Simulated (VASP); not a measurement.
# CdCo3B2 (P1) in VASP: single point with PBE

Aim: the single point of CdCo3B2 with PBE.

All numbers are computed with VASP 6.6.1; they aren't measurements. Logs are shortened: lines on timing, memory, paths and dates and some standing lists are left out, and cuts for length are marked.

### 1 Starting point

The typed cell holds 6 atoms: a = 5.119 Å, b = 4.943 Å, c = 3.097 Å, α = 91.93°, β = 90.05°, γ = 59.44°.

The cell was built by a generator and needn't be a form met in nature.

### 2 Single point, PBE

INCAR reads:

```
SYSTEM = CdCo3B2
  ALGO = Normal
  EDIFF = 1E-6
  ENCUT = 520
  GGA = PE
  ISIF = 2
  ISMEAR = -1
  LASPH = .TRUE.
  LCHARG = .FALSE.
  LREAL = .FALSE.
  LWAVE = .FALSE.
  NBANDS = 32
  NELM = 100
  PREC = Accurate
  SIGMA = 0.1
```

KPOINTS reads:

```
Automatic mesh
0
Gamma
  4 4 6
  0 0.5 0.5
```

POSCAR reads:

```
CdCo3B2
1.0
    2.5828850000      4.4191600000     -0.0022700000
   -2.4063050000      4.3172110000     -0.0851290000
    0.0500530000     -0.0304820000      3.0961060000
Cd B Co
1 2 3
Direct
    0.0232940000      0.9866940000      0.0616750000
    0.3555760000      0.3437190000      0.0323340000
    0.6652180000      0.6278390000      0.9649740000
    0.5022260000      0.4822910000      0.4914520000
    0.4600030000      0.0893420000      0.4487270000
    0.0390910000      0.4712710000      0.4519080000
```

Potentials or basis: VASP PAW PBE potentials, release 64 (Cd, B, Co).

Command:

```
$ cat potpaw_PBE.64/Cd/POTCAR potpaw_PBE.64/B/POTCAR potpaw_PBE.64/Co/POTCAR > POTCAR
$ mpirun -np 1 vasp_std > vasp.out
```

OUTCAR:

```text
SYSTEM = CdCo3B2
   EDIFF = 1E-6
   ENCUT = 520
   GGA = PE
   ISIF = 2
   ISMEAR = -1
   LASPH = .TRUE.
   LREAL = .FALSE.
   NELM = 100
   PREC = Accurate

 ion  position               nearest neighbor table
   1  0.023  0.987  0.062-   6 2.68   2 2.74   3 2.77   5 2.79   6 2.82   4 2.83   4 2.83   3 2.84
                             5 2.91   2 2.95   4 2.97   6 3.09   6 3.13   4 3.14   5 3.18   5 3.28
   2  0.356  0.344  0.032-   5 1.72   4 1.87   6 1.90   5 2.07   4 2.11   6 2.30   1 2.74   1 2.95

   3  0.665  0.628  0.965-   4 1.98   4 2.14   6 2.26   6 2.28   5 2.43   5 2.58   1 2.77   1 2.84

   4  0.502  0.482  0.491-   2 1.87   3 1.98   5 2.06   2 2.11   3 2.14   6 2.40   6 2.72   1 2.83
                             1 2.83   5 2.90   1 2.97   1 3.14
   5  0.460  0.089  0.449-   2 1.72   6 2.02   4 2.06   2 2.07   3 2.43   3 2.58   1 2.79   4 2.90
                             1 2.91   6 2.99   1 3.18   1 3.28
   6  0.039  0.471  0.452-   2 1.90   5 2.02   3 2.26   3 2.28   2 2.30   4 2.40   1 2.68   4 2.72
                             1 2.82   5 2.99   1 3.09   1 3.13

  LATTYP: Found a triclinic cell.
 ALAT       =     4.9432642574
 B/A-ratio  =     1.0354737620
 C/A-ratio  =     0.6264404309
 COS(alpha) =     0.0007855746
 COS(beta)  =     0.0336831395
 COS(gamma) =     0.5083818582

  Lattice vectors:

 A1 = (  -2.4063050000,   4.3172110000,  -0.0851290000)
 A2 = (   2.5828850000,   4.4191600000,  -0.0022700000)
 A3 = (  -0.0500530000,   0.0304820000,  -3.0961060000)

Analysis of symmetry for initial positions (statically):
=====================================================================
 Subroutine PRICEL returns:
 Original cell was already a primitive cell.

 Routine SETGRP: Setting up the symmetry group for a
 triclinic supercell.

 Subroutine GETGRP returns: Found  1 space group operations
 (whereof  1 operations were pure point group operations)
 out of a pool of  2 trial point group operations.

The static configuration has the point symmetry C_1 .

Analysis of symmetry for dynamics (positions and initial velocities):
=====================================================================
 Subroutine PRICEL returns:
 Original cell was already a primitive cell.

 Routine SETGRP: Setting up the symmetry group for a
 triclinic supercell.

 Subroutine GETGRP returns: Found  1 space group operations
 (whereof  1 operations were pure point group operations)
 out of a pool of  2 trial point group operations.

The dynamic configuration has the point symmetry C_1 .

 Subroutine INISYM returns: Found  1 space group operations
[... 110 lines left out ...]
   NFREE  =      0    steps in history (QN), initial steepest desc. (CG)
   ISIF   =      2    stress and relaxation
   ISYM   =      2    0-nonsym 1-usesym 2-fastsym
   POTIM  = 0.5000    time-step for ionic-motion
   TEBEG  =    0.0;   TEEND  =   0.0 temperature during run
   PSTRESS=    0.0 pullay stress
   NELECT =      45.0000    total number of electrons
   NUPDOWN=      -1.0000    fix difference up-down
   EMIN   =  10.00;   EMAX   =-10.00  energy-range for DOS
   EFERMI =   0.00;   METHOD = LEGACY
   ISMEAR =    -1;   SIGMA  =   0.10  broadening in eV -4-tet -1-fermi 0-gaus
   EFERMI_NEDOS =   21; number of points for ismear=-14 and -15
   IALGO  =     38    algorithm
   IMIX   =      4    mixing-type and parameters
     AMIX     =   0.40;   BMIX     =  1.00
     AMIX_MAG =   1.60;   BMIX_MAG =  1.00
  volume/ion in A,a.u.               =      11.24        75.83
  Fermi-wavevector in a.u.,A,eV,Ry     =   1.430685  2.703602 27.849204  2.046859
  Thomas-Fermi vector in A             =   2.550503
   LORBIT       =      0    0 simple, 1 ext, 2 COOP (PROOUT), +10 PAW based schemes
   GGA     = PE    functional components
   LHFCALC =     F    Hartree Fock is set to
   AEXX    =    0.0000 exact exchange contribution
   IVDW    =     0    specifies the selected vdW correction
   LEPSILON=     F    determine dielectric tensor
   LRPA    =     F    only Hartree local field effects (RPA)
 non-spin polarized calculation
  energy-cutoff  :      520.00
  volume of cell :       67.42
 maximum number of plane-waves:      1834
 NGX is ok and might be reduce to    40
   NGX = 19   NGY = 19   NGZ = 11

 number of electron      44.9999993 magnetization

 Free energy of the ion-electron system (eV)
  ---------------------------------------------------
  ext. energy  EPLUGINS =         0.00000000
  ---------------------------------------------------
  free energy    TOTEN  =       -32.46231378 eV

  energy without entropy =      -32.29700197  energy(sigma->0) =      -32.37965788

 E-fermi :   7.1465     XC(G=0): -12.4104

 val. band max:        7.1449754885   @ k =   0.5000  -0.3750   0.0833
 cond. band min:       7.1501189727   @ k =   0.0000  -0.3750   0.2500
 fundamental gap:      0.0051434842
 Fermi energy:         7.1464597209

 k-point     1 :       0.0000    0.1250    0.0833
  band No.  band energies     occupation
      1      -3.7559      2.00000
      2      -1.7751      2.00000
      3      -1.6748      2.00000
      4      -1.6236      2.00000
      5      -1.1772      2.00000
      6      -1.1519      2.00000
[... 829 lines left out ...]
     31      14.6877      0.00000
     32      15.6257      0.00000

 [... further k-points ...]

------------------------ aborting loop because EDIFF is reached ----------------------------------------

  FORCE on cell =-STRESS in cart. coord.  units (eV):
  Direction    XX          YY          ZZ          XY          YZ          ZX
  --------------------------------------------------------------------------------------
  -------------------------------------------------------------------------------------
  Total        7.2808997      5.7375262      0.7179265     -2.5341597      0.3823595      1.0484693
  in kB      173.0176633    136.3421306     17.0602499    -60.2198104      9.0860951     24.9150139
  external PRESSURE =     108.8066813 kB  Pullay stress =       0.0000000 kB

 VOLUME and BASIS-vectors are now :
 -----------------------------------------------------------------------------
  energy-cutoff  :      520.00
  volume of cell :       67.42
      direct lattice vectors                 reciprocal lattice vectors
     2.582885000  4.419160000 -0.002270000     0.198211839  0.110436556 -0.002117101
    -2.406305000  4.317211000 -0.085129000    -0.202930892  0.118610156  0.004448418
     0.050053000 -0.030482000  3.096106000    -0.005434363  0.003342216  0.323107117

 POSITION                                       TOTAL-FORCE (eV/Angst)
 -----------------------------------------------------------------------------------
     -2.31103      4.36083      0.10690         0.049429     -0.455961     -0.452259
      0.09294      3.05427      0.07004        -1.626594      0.628196     -5.557735
      0.25571      5.62080      2.93270         0.191987      1.016775      0.870841
      0.16125      4.28659      1.47939        -0.972698      5.610114      1.070415
      0.99561      2.40486      1.38066         8.593727     -4.744967      2.733948
     -1.01043      2.19355      1.35895        -6.235851     -2.054157      1.334791
 -----------------------------------------------------------------------------------
    total drift:                                0.000923     -0.000660      0.000654

  FREE ENERGIE OF THE ION-ELECTRON SYSTEM (eV)
  ---------------------------------------------------
  free  energy   TOTEN  =       -32.4623137819 eV

  energy  without entropy=      -32.2970019694  energy(sigma->0) =      -32.37965788
```

It took 2.4 min on 1 thread of AMD EPYC 7R13 (Zen 3), shared host; peak memory 0.22 GiB.

What came out:

| Item | Value |
| --- | --- |
| Free energy | -32.4623 eV |
| Pressure | 10.9 GPa |
| Largest force | 10.190 eV/Å |
| Band gap on the k mesh | none (metal or under the smearing width) |

Forces in eV/Å, atoms in the order of the input:
```
Cd   0.049 -0.456 -0.452
B   -1.627  0.628 -5.558
B    0.192  1.017  0.871
Co  -0.973  5.610  1.070
Co   8.594 -4.745  2.734
Co  -6.236 -2.054  1.335
```

Stress tensor (GPa, compression positive):
```
17.30 -6.02  2.49
-6.02 13.63  0.91
 2.49  0.91  1.71
```

Caveat: the k mesh is coarse (spacing up to 0.37 Å⁻¹), so the values aren't converged; forces of over 1 eV/Å show positions far from the minimum, so gaps and moduli don't describe the material at rest. Spin polarisation is off, so any magnetic state and its effect on volume and gap are missing.
